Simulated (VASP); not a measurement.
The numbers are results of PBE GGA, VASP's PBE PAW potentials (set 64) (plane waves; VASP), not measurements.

VASP input:

INCAR:
```
ALGO=Normal
DIPOL=0.5 0.5 0.5
EDIFF=1E-6
ENCUT=400
GGA=PE
IDIPOL=3
ISMEAR=1
LASPH=.TRUE.
LCHARG=.FALSE.
LDIPOL=.TRUE.
LMAXMIX=4
LORBIT=11
LREAL=Auto
LVHAR=.TRUE.
LWAVE=.FALSE.
NELM=100
NELMIN=4
PREC=Normal
SIGMA=0.1
SYSTEM=Pd(211) slab
```

KPOINTS:
```
Automatic
0
G
4 10 1
0 0 0
```

POSCAR:
```
Pd(211) slab
1
    6.8296890984     0.0000000000     0.0000000000
    0.0000000000     2.7882083665     0.0000000000
    0.0000000000     0.0000000000    29.6928010540
Pd
18
Direct
  0.6712074733   0.2500000000   0.2732696215
  0.0004749165   0.7500000000   0.2967847062
  0.3311514543   0.2500000000   0.3205737936
  0.6634951621   0.7500000000   0.3522148051
  0.0024081046   0.2500000000   0.3778789790
  0.3325562203   0.7500000000   0.4046159096
  0.6661270398   0.2500000000   0.4323680918
  0.0001578427   0.7500000000   0.4591554076
  0.3328598325   0.2500000000   0.4864701682
  0.6671401675   0.7500000000   0.5135298318
  0.9998421573   0.2500000000   0.5408445924
  0.3338729602   0.7500000000   0.5676319082
  0.6674437797   0.2500000000   0.5953840904
  0.9975918954   0.7500000000   0.6221210210
  0.3365048379   0.2500000000   0.6477851949
  0.6688485457   0.7500000000   0.6794262064
  0.9995250835   0.2500000000   0.7032152938
  0.3287925267   0.7500000000   0.7267303785
```

POTCAR, in this order: Pd (PBE.64 set). Program: vasp_std. Read from the step before: WAVECAR.

Output

File OSZICAR:
```
       N       E                     dE             d eps       ncg     rms          rms(c)
DAV:   1    -0.903297716801E+02   -0.90330E+02   -0.60833E-02  5588   0.106E+00    0.193E+00
DAV:   2    -0.939772087753E+02   -0.36474E+01   -0.88594E+00  5412   0.170E+01    0.167E+01
DAV:   3    -0.904246002811E+02    0.35526E+01   -0.40902E+00  5152   0.130E+01    0.401E+00
DAV:   4    -0.903170770622E+02    0.10752E+00   -0.21848E-01  4352   0.254E+00    0.148E+00
DAV:   5    -0.903064354057E+02    0.10642E-01   -0.37762E-02  4296   0.871E-01    0.583E-01
DAV:   6    -0.903045535940E+02    0.18818E-02   -0.76647E-03  4188   0.477E-01    0.232E-01
DAV:   7    -0.903047004707E+02   -0.14688E-03   -0.27989E-03  4104   0.267E-01    0.232E-01
DAV:   8    -0.903044013256E+02    0.29915E-03   -0.11496E-03  4056   0.190E-01    0.130E-01
DAV:   9    -0.903043686477E+02    0.32678E-04   -0.15179E-04  4168   0.700E-02    0.101E-01
DAV:  10    -0.903043147405E+02    0.53907E-04   -0.10275E-04  4196   0.578E-02    0.432E-02
DAV:  11    -0.903043129762E+02    0.17642E-05   -0.23197E-05  4112   0.298E-02    0.367E-02
DAV:  12    -0.903043081832E+02    0.47930E-05   -0.10461E-05  3528   0.184E-02    0.196E-02
DAV:  13    -0.903043075701E+02    0.61311E-06   -0.13379E-05  2492   0.164E-02    0.112E-02
DAV:  14    -0.903043073256E+02    0.24447E-06   -0.16105E-06  2296   0.723E-03
   1 F= -.90304307E+02 E0= -.90300154E+02  d E =-.124612E-01
```

OUTCAR:
```
------------------------ aborting loop because EDIFF is reached ----------------------------------------
  FORCE on cell =-STRESS in cart. coord.  units (eV):
  Direction    XX          YY          ZZ          XY          YZ          ZX
  --------------------------------------------------------------------------------------
  Total       -5.9898921     -7.4346844     -1.8552770      0.0000000      0.0000000     -0.2978217
  in kB      -16.9727515    -21.0666651     -5.2570488      0.0000000      0.0000000     -0.8438973
  external PRESSURE =     -14.4321551 kB  Pullay stress =       0.0000000 kB
  volume of cell :      565.43
      direct lattice vectors                 reciprocal lattice vectors
     6.829689098  0.000000000  0.000000000     0.146419549  0.000000000  0.000000000
     0.000000000  2.788208367  0.000000000     0.000000000  0.358653253  0.000000000
     0.000000000  0.000000000 29.692801054     0.000000000  0.000000000  0.033678197
 POSITION                                       TOTAL-FORCE (eV/Angst)
 -----------------------------------------------------------------------------------
      4.58414      0.69705      8.11414        -0.010351      0.000000      0.000054
      0.00324      2.09116      8.81237         0.043588     -0.000000      0.017266
      2.26166      0.69705      9.51873         0.020052     -0.000000      0.007510
      4.53147      2.09116     10.45824        -0.006688      0.000000      0.031657
      0.01645      0.69705     11.22029        -0.046034      0.000000     -0.011480
      2.27126      2.09116     12.01418         0.012439     -0.000000      0.011835
      4.54944      0.69705     12.83822         0.000031      0.000000      0.033941
      0.00108      2.09116     13.63361        -0.024418     -0.000000      0.022524
      2.27333      0.69705     14.44466        -0.015630      0.000000     -0.031043
      4.55636      2.09116     15.24814         0.015630      0.000000      0.031043
      6.82861      0.69705     16.05919         0.024418      0.000000     -0.022524
      2.28025      2.09116     16.85458        -0.000031      0.000000     -0.033941
      4.55843      0.69705     17.67862        -0.012439      0.000000     -0.011835
      6.81324      2.09116     18.47252         0.046034      0.000000      0.011480
      2.29822      0.69705     19.23456         0.006688      0.000000     -0.031657
      4.56803      2.09116     20.17407        -0.020052      0.000000     -0.007510
      6.82645      0.69705     20.88043        -0.043588      0.000000     -0.017266
      2.24555      2.09116     21.57866         0.010351      0.000000     -0.000054
 -----------------------------------------------------------------------------------
    total drift:                               -0.000000      0.000000     -0.000000
  FREE ENERGIE OF THE ION-ELECTRON SYSTEM (eV)
  ---------------------------------------------------
  free  energy   TOTEN  =       -90.3043073256 eV

  energy  without entropy=      -90.2918461021  energy(sigma->0) =      -90.30015358

 total charge

# of ion       s       p       d       tot
------------------------------------------
    1        0.438   0.266   8.537   9.241
    2        0.455   0.339   8.485   9.279
    3        0.458   0.360   8.455   9.273
    4        0.470   0.444   8.449   9.363
    5        0.462   0.431   8.459   9.352
    6        0.460   0.428   8.460   9.349
    7        0.473   0.440   8.452   9.366
    8        0.470   0.436   8.454   9.359
    9        0.468   0.434   8.459   9.362
   10        0.468   0.434   8.459   9.362
   11        0.470   0.436   8.454   9.359
   12        0.473   0.440   8.452   9.366
   13        0.460   0.428   8.460   9.349
   14        0.462   0.431   8.459   9.352
   15        0.470   0.444   8.449   9.363
   16        0.458   0.360   8.455   9.273
   17        0.455   0.339   8.485   9.279
   18        0.438   0.266   8.537   9.241
--------------------------------------------------
tot          8.309   7.157 152.421 167.887
```
(Selected blocks of OUTCAR.)

The run did not end as a converged relaxation.

The cell is a thin slab with vacuum, built from Pd (fcc): (211) face.
